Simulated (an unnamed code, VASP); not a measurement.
# SiTe2: VASP beside the unnamed code, part 2 of 2

Aim: how closely do two programs agree when they are given the same cell, functional and k mesh? The cell is generated by rule, not measured, and may not be a known phase. The cell is taken from a series of runs on this material, whose earlier steps may have relaxed, scaled, displaced or heated it; both programs get it as it stands.

VASP 6.6.1 and the unnamed code.

So far: The structure; the unnamed code: relaxation of cell and atoms, PBEsol, pair 1; VASP: relaxation of cell and atoms, PBEsol, pair 1; Differences.

## 5. VASP: relaxation of cell and atoms, PBEsol, pair 2

Level of this step: PBEsol; plane waves and PAW (Si, Te); invented cell (VASP).

The relaxed volume is the usual yardstick between codes: in a stiff, nearly cubic crystal its relative difference is about their pressure difference at one cell divided by the bulk modulus.

File INCAR:

```
SYSTEM = SiTe2
PREC = Accurate
ENCUT = 500
EDIFF = 1E-07
NELM = 120
ISMEAR = 1
SIGMA = 0.15
LREAL = .FALSE.
ALGO = Normal
GGA = PS
NBANDS = 14
LORBIT = 11
LWAVE = .FALSE.
LCHARG = .FALSE.
ISIF = 3
IBRION = 2
NSW = 80
EDIFFG = -0.005
LASPH = .TRUE.
GGA_COMPAT = .FALSE.
NELMIN = 4
KPAR = 2
```

File POSCAR:

```
SiTe2
1.0
    0.0000000000      3.4154720000      3.4154720000
    3.4154720000      0.0000000000      3.4154720000
    3.4154720000      3.4154720000      0.0000000000
Si Te
1 2
Direct
    0.0000000000      0.0000000000      0.0000000000
    0.2500000000      0.2500000000      0.2500000000
    0.7500000000      0.7500000000      0.7500000000
```

File KPOINTS:

```
Automatic mesh
0
Gamma
12 12 12
0 0 0
```

Potentials, in the order of the species: Si and Te (PBE family, release 64).

The run is started by

```
$ mpirun -np 2 vasp_std
```

Numbers of over 12 decimals in the logs are rounded to 6 here.

Output:

```text
[banner, memory and clock lines left out]
running    2 mpi-ranks, on    1 nodes
[...]
[... a notice as in an earlier step ...]

 LDA part: xc-table for (Slater+PW92), standard interpolation
 POSCAR, INCAR and KPOINTS ok, starting setup
[...]
entering main loop
       N       E                     dE             d eps       ncg     rms          rms(c)
DAV:   1     0.505523642215E+02    0.50552E+02   -0.55999E+03  2016   0.872E+02
DAV:   2    -0.824034268362E+01   -0.58793E+02   -0.53992E+02  2616   0.133E+02
DAV:   3    -0.116187975633E+02   -0.33785E+01   -0.33143E+01  2514   0.335E+01
DAV:   4    -0.116773314982E+02   -0.58534E-01   -0.58513E-01  2644   0.519E+00
[...]
DAV:  11    -0.116305543489E+02   -0.28808E-06   -0.15208E-06  2396   0.778E-03    0.152E-02
DAV:  12    -0.116305545759E+02   -0.22699E-06   -0.82705E-08  1920   0.183E-03    0.153E-03
DAV:  13    -0.116305546718E+02   -0.95931E-07   -0.88874E-08  1698   0.170E-03
   1 F= -.11630555E+02 E0= -.11629619E+02  d E =-.116306E+02
[...]
DAV:   4    -0.116306679038E+02    0.20600E-04   -0.24902E-05  2412   0.238E-02    0.552E-02
DAV:   5    -0.116306654467E+02    0.24572E-05   -0.46052E-06  2756   0.109E-02    0.255E-02
DAV:   6    -0.116306655636E+02   -0.11696E-06   -0.47826E-07  2178   0.371E-03    0.852E-04
DAV:   7    -0.116306655379E+02    0.25744E-07   -0.24962E-08  1092   0.106E-03
   2 F= -.11630666E+02 E0= -.11629743E+02  d E =-.110866E-03
 trial-energy change:   -0.000111  1 .order   -0.000114   -0.000328    0.000099
 step:   0.7584(harm=  0.7677)  dis= 0.00000  next Energy=   -11.630678 (dE=-0.123E-03)
[...]
N       E                     dE             d eps       ncg     rms          rms(c)
DAV:   1    -0.116307056523E+02   -0.40089E-04   -0.63344E-04  2082   0.117E-01    0.308E-02
DAV:   2    -0.116306849614E+02    0.20691E-04   -0.29506E-05  2112   0.329E-02    0.168E-02
DAV:   3    -0.116306785676E+02    0.63938E-05   -0.10683E-05  2226   0.155E-02    0.896E-03
DAV:   4    -0.116306777065E+02    0.86103E-06   -0.14075E-06  2406   0.569E-03    0.134E-02
DAV:   5    -0.116306776216E+02    0.84916E-07   -0.26329E-07  2098   0.261E-03
   3 F= -.11630678E+02 E0= -.11629752E+02  d E =-.122950E-03
[...]
reached required accuracy - stopping structural energy minimisation
```

Parts of OUTCAR (step 5):

```text
  Total        0.0020397      0.0020397      0.0020397      0.0000000      0.0000000     -0.0000000
  in kB        0.0408860      0.0408860      0.0408860      0.0000000      0.0000000     -0.0000000
  external PRESSURE =       0.0408860 kB  Pullay stress =       0.0000000 kB

 POSITION                                       TOTAL-FORCE (eV/Angst)
 -----------------------------------------------------------------------------------
      0.00000      0.00000      0.00000        -0.000000     -0.000000     -0.000000
      1.70945      1.70945      1.70945        -0.000000     -0.000000     -0.000000
      5.12836      5.12836      5.12836         0.000000      0.000000      0.000000
 -----------------------------------------------------------------------------------
    total drift:                                0.000000      0.000000      0.000000

  FREE ENERGIE OF THE ION-ELECTRON SYSTEM (eV)
  ---------------------------------------------------
  free  energy   TOTEN  =       -11.6306776216 eV

  energy  without entropy=      -11.6278998603  energy(sigma->0) =      -11.62975170

[... 1 part as in an earlier step ...]

[... 3 further parts left out ...]
[key lines of the parts left out:]
E-fermi :   6.9509
```

## 6. The unnamed code: relaxation of cell and atoms, PBEsol, pair 2

The same cell, functional, mesh and smearing now go to the unnamed code, which takes its cutoff from its data sets.

The cell is taken from a series of runs on this material, whose earlier steps may have relaxed, scaled, displaced or heated it; both programs get it as it stands.

File input.yaml:

```yaml
crystal:
  lattice:
    - [0.0, 3.4154717027, 3.4154717027]
    - [3.4154717027, 0.0, 3.4154717027]
    - [3.4154717027, 3.4154717027, 0.0]
  atoms:
    - { symbol: Si, position: [0.0, 0.0, 0.0] }
    - { symbol: Te, position: [0.25, 0.25, 0.25] }
    - { symbol: Te, position: [0.75, 0.75, 0.75] }
kpoints:
  mp_grid: { grid: [12, 12, 12] }
hamiltonian:
  xc: pbesol
scf:
  occupations: { method: methfessel_paxton, width: 0.15 }
output:
  forces: true
  stress: true
  eigenvalues: true
relax:
  adjacent_minimum: "off"
  f_tol: 0.001
  max_steps: 60
  cell: { stress_tol: 0.01 }
```

The run is started by

```
$ dft run input.yaml --threads 4 --pin off --max-ram 7168MiB --backend cpu --events-out ev --progress --plain --runs-dir out
```

Output:

```text
[...]
Crystal: 3 atoms, lattice volume = 79.686 Å³
Basis set: ecut = 420 eV, 1471 PW (Γ), exchange–correlation on 72×72×72 points (8 copies of the dense FFT grid, shifted against one another)
Bands: 22, of which v1, the nominal top of the filled ones, is band 18 counted from 1 (17 counted from 0)
Symmetry: 48 space group operations
[...]
k-points: 72 of 1728
[...]
k-point 71: bands = [... 14 lower, 6.3901, 6.3901, 8.3483, 10.5448, 10.9395, 11.0295, 13.0142, 13.0142]
--- Relaxed structure (3 steps of the walk, 3 accepted, 1 SCFs on fresh bases) ---
[...]
cell:  # Å, volume = 79.8438 Å³
    - [0, 3.417725, 3.417725]
    - [3.417725, 0, 3.417725]
    - [3.417725, 3.417725, 0]
  atoms:
    - { symbol: Si, position: [0, 0, 0] }
    - { symbol: Te, position: [0.25, 0.25, 0.25] }
    - { symbol: Te, position: [0.750000, 0.750000, 0.750000] }
[key lines of the parts left out:]
SCF converged after 5 iterations
Free energy (F): -14423.345941 eV
Fermi energy:    9.450240 eV
P = ⅓ Tr σ = -0.0002 GPa (-0.002 kbar)
```

Run time: 7.1 s. Hardware: 4 threads of Arm Neoverse V2, shared host.

## 7. Differences

What differs besides the data sets and the points named for the pairs above, as far as they apply: the data sets hold 36 valence electrons in the unnamed code (on its default PAW (the set named soft_2) files) and 16 in VASP. Total energies have different zeros and are not compared.

Compared:

```tsv
quantity	unnamed code	VASP	difference
volume (Å³)	79.84	79.93	-0.10 %
edge a after relaxation, in the typed setting (Å)	4.833	4.835	-0.04 %
```

## 8. VASP: relaxation of cell and atoms, PBEsol, pair 3

The relaxed volume is the usual yardstick between codes: in a stiff, nearly cubic crystal its relative difference is about their pressure difference at one cell divided by the bulk modulus. This pair takes another cell of the material, with 6 atoms against 3 for the pair before.

Changes to INCAR since step 5:

```diff
@@ -10,3 +10,3 @@
 GGA = PS
-NBANDS = 14
+NBANDS = 22
 LORBIT = 11
```

File POSCAR:

```
SiTe2
1.0
    3.9327580000      0.0000000000      0.0000000000
    0.0000000000      3.9327580000      0.0000000000
    0.0000000000      0.0000000000     11.7161610000
Si Te
2 4
Direct
    0.5000000000      0.5000000000      0.5000000000
    0.0000000000      0.0000000000      0.0000000000
    0.0000000000      0.5000000000      0.8614638788
    0.5000000000      0.0000000000      0.1385361212
    0.0000000000      0.5000000000      0.3614638788
    0.5000000000      0.0000000000      0.6385361212
```

File KPOINTS:

```
Automatic mesh
0
Gamma
8 8 4
0 0 0
```

The run is started by

```
$ mpirun -np 2 vasp_std
```

Output:

```text
[banner, memory and clock lines left out]
running    2 mpi-ranks, on    1 nodes
[...]
[... a notice as in an earlier step ...]

 LDA part: xc-table for (Slater+PW92), standard interpolation
 POSCAR, INCAR and KPOINTS ok, starting setup
[...]
entering main loop
       N       E                     dE             d eps       ncg     rms          rms(c)
DAV:   1     0.129619059389E+03    0.12962E+03   -0.11365E+04  1980   0.112E+03
DAV:   2    -0.144883596412E+02   -0.14411E+03   -0.13744E+03  2558   0.167E+02
DAV:   3    -0.252249726069E+02   -0.10737E+02   -0.10413E+02  2494   0.478E+01
DAV:   4    -0.254986683967E+02   -0.27370E+00   -0.27275E+00  2610   0.877E+00
[...]
DAV:  12    -0.252828570428E+02   -0.41837E-06   -0.91529E-07  2510   0.493E-03    0.471E-03
DAV:  13    -0.252828576936E+02   -0.65078E-06   -0.63459E-07  2166   0.424E-03    0.277E-03
DAV:  14    -0.252828576891E+02    0.45711E-08   -0.32157E-08  1230   0.102E-03
   1 F= -.25282858E+02 E0= -.25283545E+02  d E =-.252829E+02
[... from here on, the cycles between the ionic steps are left out ...]
   2 F= -.25283352E+02 E0= -.25284142E+02  d E =-.494473E-03
   3 F= -.25283650E+02 E0= -.25284398E+02  d E =-.791866E-03
   4 F= -.25283732E+02 E0= -.25284506E+02  d E =-.829064E-04
 trial-energy change:   -0.000083  1 .order   -0.000084   -0.000126   -0.000042
 step:   1.4320(harm=  1.3802)  dis= 0.00076  next Energy=   -25.283744 (dE=-0.942E-04)
 reached required accuracy - stopping structural energy minimisation
```

Parts of OUTCAR (step 8):

```text
  Total       -0.0269333     -0.0269333      0.0072507      0.0000000      0.0000000      0.0000000
  in kB       -0.2375936     -0.2375936      0.0639622      0.0000000      0.0000000      0.0000000
  external PRESSURE =      -0.1370750 kB  Pullay stress =       0.0000000 kB

 POSITION                                       TOTAL-FORCE (eV/Angst)
 -----------------------------------------------------------------------------------
      1.96615      1.96615      5.87279        -0.000000      0.000000      0.000000
      0.00000      0.00000     -0.00000         0.000000     -0.000000      0.000000
      0.00000      1.96615     10.11599         0.000000      0.000000     -0.003494
      1.96615      3.93229      1.62959         0.000000     -0.000000      0.003494
      0.00000      1.96615      4.24320         0.000000      0.000000     -0.003494
      1.96615      3.93229      7.50237         0.000000     -0.000000      0.003494
 -----------------------------------------------------------------------------------
    total drift:                                0.000000     -0.000000      0.000000

  FREE ENERGIE OF THE ION-ELECTRON SYSTEM (eV)
  ---------------------------------------------------
  free  energy   TOTEN  =       -25.2837324615 eV

  energy  without entropy=      -25.2860525679  energy(sigma->0) =      -25.28450583

[... 1 part as in an earlier step ...]

[... 3 further parts left out ...]
[key lines of the parts left out:]
E-fermi :   5.7446
```

The run keeps the 16 symmetry operations of its start, so it cannot find a distortion of lower symmetry.

## 9. The unnamed code: relaxation of cell and atoms, PBEsol, pair 3

The same cell, functional, mesh and smearing now go to the unnamed code, which takes its cutoff from its data sets.

The cell is taken from a series of runs on this material, whose earlier steps may have relaxed, scaled, displaced or heated it; both programs get it as it stands.

input.yaml, the sections that differ from step 6:

```yaml
crystal:
  lattice:
    - [3.9327580543, 0.0, 0.0]
    - [0.0, 3.9327580543, 0.0]
    - [0.0, 0.0, 11.7161611788]
  atoms:
    - { symbol: Si, position: [0.5, 0.5, 0.5] }
    - { symbol: Si, position: [0.0, 0.0, 0.0] }
    - { symbol: Te, position: [0.0, 0.5, 0.861463876] }
    - { symbol: Te, position: [0.5, 0.0, 0.138536124] }
    - { symbol: Te, position: [0.0, 0.5, 0.361463876] }
    - { symbol: Te, position: [0.5, 0.0, 0.638536124] }
kpoints:
  mp_grid: { grid: [8, 8, 4] }
# hamiltonian, scf, output, relax: as in step 6
```

The run is started by

```
$ dft run input.yaml --threads 4 --pin off --max-ram 7168MiB --backend cpu --events-out ev --progress --plain --runs-dir out
```

Output:

```text
[...]
Crystal: 6 atoms, lattice volume = 181.209 Å³
Basis set: ecut = 420 eV, 3591 PW (Γ), exchange–correlation on 54×54×160 points (8 copies of the dense FFT grid, shifted against one another)
Bands: 44, of which v1, the nominal top of the filled ones, is band 36 counted from 1 (35 counted from 0)
Symmetry: 16 space group operations
[...]
k-points: 45 of 256
[...]
cell:  # Å, volume = 181.2791 Å³
    - [3.926971, 0, 0.0]
    - [0, 3.926971, 0.0]
    - [0.0, 0.0, 11.755263]
  atoms:
    - { symbol: Si, position: [0.5, 0.5, 0.5] }
    - { symbol: Si, position: [0, 0, 0] }
    - { symbol: Te, position: [0, 0.5, 0.861708] }
    - { symbol: Te, position: [0.5, 0, 0.138292] }
    - { symbol: Te, position: [0, 0.5, 0.361708] }
    - { symbol: Te, position: [0.5, 0, 0.638292] }
[key lines of the parts left out:]
SCF converged after 5 iterations
Free energy (F): -28848.752614 eV
Fermi energy:    7.958508 eV
P = ⅓ Tr σ = 0.0000 GPa (0.000 kbar)
```

Wall time 33 s (4 threads of Arm Neoverse V2, shared host).

## 10. Differences

What differs besides the data sets and the points named for the pairs above, as far as they apply: the data sets hold 72 valence electrons in the unnamed code (on its default PAW (the set named soft_2) files) and 32 in VASP. Total energies have different zeros and are not compared.

The two programs side by side:

```tsv
quantity	unnamed code	VASP	difference
volume (Å³)	181.28	181.62	-0.19 %
edge a after relaxation, in the typed setting (Å)	3.927	3.932	-0.13 %
edge c after relaxation, in the typed setting (Å)	11.755	11.746	+0.08 %
```

## 11. What came out

| Item | Value |
| --- | --- |
| difference in volume (relaxation of cell and atoms, PBEsol, pair 1) | -0.031 % |
| difference in volume (relaxation of cell and atoms, PBEsol, pair 2) | -0.10 % |
| difference in volume (relaxation of cell and atoms, PBEsol, pair 3) | -0.19 % |

In words: The difference in volume is -0.19 % (relaxation of cell and atoms, PBEsol, pair 3), within the 1.2 % picked in this series as the mark of a large difference, as far as the stopping tolerances let one tell. The data sets hold unlike numbers of valence electrons (36 in the unnamed code and 16 in VASP and 72 in the unnamed code and 32 in VASP), so part of the differences may come from the potentials. 2 further pairs of this series are not shown here. Such differences can come from data sets, numerical settings and the points named under the comparisons, not from the functional's error against experiment.

[Lines on the potential files, build, host, timing and source positions are cut from VASP's logs without a mark.]

[Logs are printed without paths, hosts, clocks, repeated set-up lines and the standing remarks that a program may print on its own settings, such as how far it seeks lower states.]

[Hosts, paths, dates, database ids (printed as entryN), source tags and the programs' standing remarks are cut or masked in the printed files.]

[VASP runs that did not converge can be left out without a line of their own.]
